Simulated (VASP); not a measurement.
A convergence study with VASP on Te (atoms displaced from the space group 152 structure): a few settings are varied, all else stays as given below, so the limit is that of these other settings. The cell's lengths are 1 % over those of the tabulated start and one atom is moved, so it is off equilibrium.

```
Te
1.0
    2.25230    -3.90110     0.00000
    2.25230     3.90110     0.00000
    0.00000     0.00000     5.98930
Te
3
Cartesian
  0.59235   1.02599   3.99287
  3.31989   0.00000   0.00000
  0.65296  -1.02599   1.99643
```

These are PBE GGA, VASP's PBE PAW potentials (set 64) (plane waves; VASP) values and carry that method's errors. The last row used: 550 eV cut-off, 4×4×3 Γ-centred mesh, Gaussian smearing of 0.050 eV, potentials Te.

```
setting                      E (eV/atom)  pressure (GPa)  largest force (eV/Å)  electronic steps
---------------------------  -----------  --------------  --------------------  ----------------
ALGO = Normal, EDIFF = 1E-2      -3.1322            0.54                 0.153                 7
ALGO = Normal, EDIFF = 1E-3      -3.1319            0.38                 0.159                 8
ALGO = Normal, EDIFF = 1E-4      -3.1319            0.38                 0.167                 9
ALGO = Normal, EDIFF = 1E-5      -3.1320            0.38                 0.168                11
ALGO = Normal, EDIFF = 1E-6      -3.1320            0.38                 0.169                12
ALGO = Normal, EDIFF = 1E-7      -3.1320            0.37                 0.169                14
ALGO = Normal, EDIFF = 1E-8      -3.1320            0.37                 0.169                17
ALGO = Normal, EDIFF = 1E-9      -3.1320            0.37                 0.169                20
ALGO = Fast, EDIFF = 1E-2        -3.1320            0.49                 0.192                 7
ALGO = Fast, EDIFF = 1E-3        -3.1319            0.35                 0.166                 8
ALGO = Fast, EDIFF = 1E-4        -3.1320            0.37                 0.171                10
ALGO = Fast, EDIFF = 1E-5        -3.1320            0.38                 0.170                11
ALGO = Fast, EDIFF = 1E-6        -3.1320            0.38                 0.169                12
ALGO = Fast, EDIFF = 1E-7        -3.1320            0.38                 0.169                16
ALGO = Fast, EDIFF = 1E-8        -3.1320            0.38                 0.169                16
ALGO = Fast, EDIFF = 1E-9        -3.1320            0.37                 0.169                28
ALGO = All, EDIFF = 1E-2         -3.1317            0.34                 0.176                 8
ALGO = All, EDIFF = 1E-3         -3.1319            0.38                 0.169                 9
ALGO = All, EDIFF = 1E-4         -3.1320            0.38                 0.169                10
ALGO = All, EDIFF = 1E-5         -3.1320            0.37                 0.169                12
ALGO = All, EDIFF = 1E-6         -3.1320            0.37                 0.169                13
ALGO = All, EDIFF = 1E-7         -3.1320            0.37                 0.169                14
ALGO = All, EDIFF = 1E-8         -3.1320            0.37                 0.169                16
ALGO = All, EDIFF = 1E-9         -3.1320            0.37                 0.169                18
```

Left out are rungs that failed or repeat a setting and relaxations that didn't move; long series are thinned to 24 rows.

The compound is Te in the trig structure. The cell was not relaxed at this level, it is distorted from the ideal structure.
